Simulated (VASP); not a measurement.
Bulk BAs (zinc blende) strained like a (110) film, with no vacuum or surfaces: the strain is along [001] in the plane, the other in-plane axis, [1-10], is held at its unstrained length, and the normal axis and ions are relaxed with PBEsol. Gaps from PBEsol in VASP (PAW), over mesh and path in the film cell's folded zone.

| strain (%) | gap (eV) |
|---|---|
| -1 | 0.877 |
| +1 | 0.998 |

Take the line through the two rows and predict the gap at -2 %.

The slope is 0.060 eV per cent, which gives 0.938 + (0.060)(-2) = 0.82 eV. The run gave 0.70 eV, -0.12 eV from the line, so the dependence isn't linear over this range; another valley or band may have taken over.

The compound is BAs in the zinc blende structure.
